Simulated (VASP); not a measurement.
# PbS: screened Coulomb integrals of an active space by constrained RPA, by functional

PbS, molecule in box, 2 atoms in the cell.

| Functional | Screened Coulomb integral, mean over all pairs of target states (eV) | Bare Coulomb integral, mean over all pairs (eV) |
|---|---|---|
| PBE | 6.27 | 7.71 |
| LDA | 6.31 | 7.75 |
| r2SCAN | 6.44 | 7.78 |
| PBE0 | 6.42 | 7.62 |

Limits: bands 10 and 11 have equal energies; bands 12 and 13 have equal energies, and equal levels are mixed arbitrarily, so single integrals with them aren't fixed.

## Input of the first row

INCAR.step1:
```
ENCUT = 350
PREC = Accurate
ISMEAR = -1
SIGMA = 0.02
LASPH = T
EDIFF = 1E-7
GGA = PE
ALGO = Normal
NELM = 150
LWAVE = T
LCHARG = F
```

INCAR.step2, as INCAR.step1 but for:
```
- NELM = 150
+ NELM = 40
+ NELMIN = 12
+ NBANDS = 286
+ LOPTICS = T
```

INCAR.step3:
```
ENCUT = 350
PREC = Accurate
ISMEAR = -1
SIGMA = 0.02
LASPH = T
GGA = PE
ALGO = CRPA
NBANDS = 288
ENCUTGW = 80
PRECFOCK = Fast
LOCALIZED_BASIS = BLOCH
LWAVE = F
LCHARG = F
NCRPA_BANDS = 10 11 12 13
NTARGET_STATES = 10 11 12 13
```

KPOINTS:
```
k-points
0
Gamma
  1 1 1
```

POSCAR:
```
PbS
1.0
    9.0000000000      0.0000000000      0.0000000000
    0.0000000000      9.0000000000      0.0000000000
    0.0000000000      0.0000000000     11.2900000000
S Pb
1 1
Direct
    0.5000000000      0.5000000000      0.3987217500
    0.5000000000      0.5000000000      0.6012782500
```

Commands (each step's output is kept before the next begins):
```
cat potpaw_PBE.64/S_GW/POTCAR potpaw_PBE.64/Pb_d_GW/POTCAR > POTCAR
cp INCAR.step1 INCAR
mpirun -np 8 vasp_std > vasp.out
cp INCAR.step2 INCAR
mpirun -np 8 vasp_std > vasp.out
cp INCAR.step3 INCAR
mpirun -np 8 vasp_std > vasp.out
```

Changes of the last row against the first:
```
(all steps)
+ LHFCALC = True
+ AEXX = 0.25
```

VASP 6.6.1 took 54 s on 8 cores (Intel Xeon Platinum 8375C @ 2.90GHz (Ice Lake)), a shared host.
